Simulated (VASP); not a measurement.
Level of theory: r2SCAN meta-GGA, VASP's PBE PAW potentials (set 64) (plane waves; VASP 6.6.1).

VASP input:

File KPOINTS:
```
Automatic mesh
0
Gamma
4 4 4
0 0 0
```

POSCAR:
```
Hg3(SF)2
1
   -4.0958768829     4.0958768829     4.0958768829
    4.0958768829    -4.0958768829     4.0958768829
    4.0958768829     4.0958768829    -4.0958768829
Hg S F
6 4 4
Direct
  0.9212281355   0.1712281355   0.7500000000
  0.5787718645   0.3287718645   0.2500000000
  0.7500000000   0.9212281355   0.1712281355
  0.2500000000   0.5787718645   0.3287718645
  0.1712281355   0.7500000000   0.9212281355
  0.3287718645   0.2500000000   0.5787718645
  0.5000000000   0.0000000000   0.9219512815
  0.5780487185   0.5780487185   0.5780487185
  0.0000000000   0.9219512815   0.5000000000
  0.9219512815   0.5000000000   0.0000000000
  0.5000000000   0.0000000000   0.4356484755
  0.0643515245   0.0643515245   0.0643515245
  0.0000000000   0.4356484755   0.5000000000
  0.4356484755   0.5000000000   0.0000000000
```

INCAR:
```
ALGO  =  Normal
EDIFF  =  1E-6
EDIFFG  =  -0.02
ENCUT  =  520
IBRION  =  2
ISIF  =  3
ISMEAR  =  0
LASPH  =  T
LCHARG  =  F
LMAXMIX  =  6
LMIXTAU  =  T
LREAL  =  Auto
LWAVE  =  F
METAGGA  =  R2SCAN
NELM  =  100
NSW  =  60
PREC  =  Accurate
SIGMA  =  0.05
SYSTEM  =  Hg3(SF)2
```

POTCAR, in this order: Hg S F (PBE.64 set). Program: vasp_std.

What VASP printed:

File OSZICAR:
```
       N       E                     dE             d eps       ncg     rms          rms(c)
DAV:   1     0.723449973963E+03    0.72345E+03   -0.63339E+04  1184   0.162E+03
DAV:   2    -0.315413965791E+03   -0.10389E+04   -0.99490E+03  1270   0.407E+02
DAV:   3    -0.397411502702E+03   -0.81998E+02   -0.80945E+02  1328   0.115E+02
DAV:   4    -0.398938575106E+03   -0.15271E+01   -0.15210E+01  1304   0.156E+01
DAV:   5    -0.398955527364E+03   -0.16952E-01   -0.16946E-01  1360   0.164E+00    0.253E+01
DAV:   6    -0.364538822155E+03    0.34417E+02   -0.30991E+01  1500   0.502E+01    0.252E+01
DAV:   7    -0.351641630089E+03    0.12897E+02   -0.95541E+00  1208   0.147E+01    0.186E+01
DAV:   8    -0.365274631581E+03   -0.13633E+02   -0.45775E+00  1210   0.147E+01    0.489E+00
DAV:   9    -0.351469617807E+03    0.13805E+02   -0.23690E+00  1208   0.951E+00    0.212E+00
DAV:  10    -0.352757980525E+03   -0.12884E+01   -0.12731E+00  1222   0.466E+00    0.158E+00
DAV:  11    -0.352780901398E+03   -0.22921E-01   -0.30773E-02  1328   0.626E-01    0.147E+00
DAV:  12    -0.352840682299E+03   -0.59781E-01   -0.86715E-03  1228   0.568E-01    0.114E+00
DAV:  13    -0.352422217107E+03    0.41847E+00   -0.28989E-01  1184   0.346E+00    0.926E-01
DAV:  14    -0.352866486264E+03   -0.44427E+00   -0.15756E-01  1184   0.230E+00    0.648E-01
DAV:  15    -0.352885263132E+03   -0.18777E-01   -0.78967E-03  1200   0.590E-01    0.460E-01
DAV:  16    -0.352884131717E+03    0.11314E-02   -0.33510E-03  1236   0.249E-01    0.356E-01
DAV:  17    -0.352881402954E+03    0.27288E-02   -0.49984E-04  1212   0.127E-01    0.219E-01
DAV:  18    -0.352885176590E+03   -0.37736E-02   -0.13184E-03  1192   0.219E-01    0.998E-02
DAV:  19    -0.352885236336E+03   -0.59746E-04   -0.10496E-04  1250   0.564E-02    0.742E-02
DAV:  20    -0.352885236767E+03   -0.43103E-06   -0.25532E-06  1054   0.608E-03
   1 F= -.35288524E+03 E0= -.35288524E+03  d E =-.352885E+03
```

### OUTCAR
```
------------------------ aborting loop because EDIFF is reached ----------------------------------------
  FORCE on cell =-STRESS in cart. coord.  units (eV):
  Direction    XX          YY          ZZ          XY          YZ          ZX
  --------------------------------------------------------------------------------------
  Total        0.1249253      0.1249253      0.1249253     -0.0000000     -0.0000000     -0.0000000
  in kB        0.7282159      0.7282159      0.7282159     -0.0000000     -0.0000000     -0.0000000
  external PRESSURE =       0.7282159 kB  Pullay stress =       0.0000000 kB
  volume of cell :      274.85
      direct lattice vectors                 reciprocal lattice vectors
    -4.095876883  4.095876883  4.095876883     0.000000000  0.122073982  0.122073982
     4.095876883 -4.095876883  4.095876883     0.122073982  0.000000000  0.122073982
     4.095876883  4.095876883 -4.095876883     0.122073982  0.122073982  0.000000000
 POSITION                                       TOTAL-FORCE (eV/Angst)
 -----------------------------------------------------------------------------------
      0.00000      6.14382      1.40266         0.000000      0.000000      0.004860
      0.00000      2.04794      2.69322         0.000000      0.000000     -0.004860
      1.40266     -0.00000      6.14382         0.004860      0.000000     -0.000000
      2.69322      0.00000      2.04794        -0.004860      0.000000      0.000000
      6.14382      1.40266      0.00000         0.000000      0.004860      0.000000
      2.04794      2.69322      0.00000         0.000000     -0.004860     -0.000000
      1.72826      5.82414     -1.72826        -0.001887     -0.001887      0.001887
      2.36762      2.36762      2.36762         0.001887      0.001887      0.001887
      5.82414     -1.72826      1.72826        -0.001887      0.001887     -0.001887
     -1.72826      1.72826      5.82414         0.001887     -0.001887     -0.001887
     -0.26358      3.83230      0.26358        -0.005068     -0.005068      0.005068
      0.26358      0.26358      0.26358         0.005068      0.005068      0.005068
      3.83230      0.26358     -0.26358        -0.005068      0.005068     -0.005068
      0.26358     -0.26358      3.83230         0.005068     -0.005068     -0.005068
 -----------------------------------------------------------------------------------
    total drift:                               -0.000008     -0.000008     -0.000012
  FREE ENERGIE OF THE ION-ELECTRON SYSTEM (eV)
  ---------------------------------------------------
  free  energy   TOTEN  =      -352.8852367668 eV

  energy  without entropy=     -352.8852367668  energy(sigma->0) =     -352.88523677

 reached required accuracy - stopping structural energy minimisation
```
(Selected blocks of OUTCAR.)

**OUTCAR**
```
 val. band max:        0.3433932675   @ k =   0.5000   0.0000   0.0000

 cond. band min:       2.7198295692   @ k =   0.0000   0.0000   0.0000


 Fermi energy:         0.6213264313

 k-point     1 :       0.0000    0.0000    0.0000
  band No.  band energies     occupation
      1     -20.8727      2.00000
      2     -20.8228      2.00000
      3     -20.8228      2.00000
      4     -20.8228      2.00000
      5     -12.9362      2.00000
      6     -12.0074      2.00000
      7     -12.0074      2.00000
      8     -12.0074      2.00000
      9      -6.4090      2.00000
     10      -6.4090      2.00000
     11      -5.8600      2.00000
     12      -5.8600      2.00000
     13      -5.8600      2.00000
     14      -5.3904      2.00000
     15      -5.3904      2.00000
     16      -5.3904      2.00000
     17      -5.1908      2.00000
     18      -5.0881      2.00000
     19      -5.0881      2.00000
     20      -4.8999      2.00000
     21      -4.8999      2.00000
     22      -4.8999      2.00000
     23      -4.7479      2.00000
     24      -4.7479      2.00000
     25      -4.6864      2.00000
     26      -4.6864      2.00000
     27      -4.6864      2.00000
     28      -4.6112      2.00000
     29      -4.5561      2.00000
     30      -4.5561      2.00000
     31      -4.5561      2.00000
     32      -4.4982      2.00000
     33      -4.4982      2.00000
     34      -4.4982      2.00000
     35      -4.3185      2.00000
     36      -4.3185      2.00000
     37      -4.3185      2.00000
     38      -4.1102      2.00000
     39      -3.0592      2.00000
     40      -3.0592      2.00000
     41      -3.0592      2.00000
     42      -2.7098      2.00000
     43      -2.7098      2.00000
     44      -2.4128      2.00000
     45      -1.6016      2.00000
     46      -1.6016      2.00000
     47      -1.6016      2.00000
     48      -0.9554      2.00000
     49      -0.9372      2.00000
     50      -0.9372      2.00000
     51      -0.9372      2.00000
...
```

Unless said otherwise, spin-orbit coupling is left out, though it shifts the bands of the heavy elements here.

The structure comes from a computed database's Hg3F2S2 entry (I2_13); how it stands against other phases isn't given here. It was relaxed first. The start is the result of an earlier pass.
